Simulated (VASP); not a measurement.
Level of theory: LDA (Ceperley-Alder, Perdew-Zunger), VASP's LDA PAW potentials (set 64) (plane waves; VASP).

VASP input:

POSCAR:
```
Mg2Ge
1
    0.0000000000     2.7730676987     2.7730676987
    2.7730676987     0.0000000000     2.7730676987
    2.7730676987     2.7730676987    -0.0000000000
Mg Ge
2 1
Direct
  0.2500000000   0.2500000000   0.2500000000
  0.7500000000   0.7500000000   0.7500000000
  1.0000000000   0.0000000000   0.0000000000
```

KPOINTS:
```
kpoints
0
Gamma
 10 10 10
```

INCAR:
```
SYSTEM = Mg2Ge
PREC = Accurate; ENCUT = 500; LREAL = F
LASPH = T
EDIFF = 1E-6; NELM = 100; ALGO = Normal
LMAXMIX = 4
ISMEAR = 1; SIGMA = 0.1
IBRION = 2; NSW = 40; ISIF = 3
EDIFFG = -0.02; PSTRESS = 450
LWAVE = F; LCHARG = F
```

POTCAR, in this order: Mg Ge_d (LDA.64 set). Program: vasp_std.

Task: What will the output report for the number of irreducible k-points (NKPTS), largest plane-wave count, number of space-group operations, FFT grid (NGX, NGY, NGZ)?

Result: 
| Property | Result |
|---|---|
| number of irreducible k-points (NKPTS) | 47 |
| largest plane-wave count | 1106 |
| number of space-group operations | 48 |
| FFT grid (NGX, NGY, NGZ) | 30 × 30 × 30 |

The compound is Mg2Ge in the antifluorite structure. It was relaxed first under an external pressure of 45 GPa.
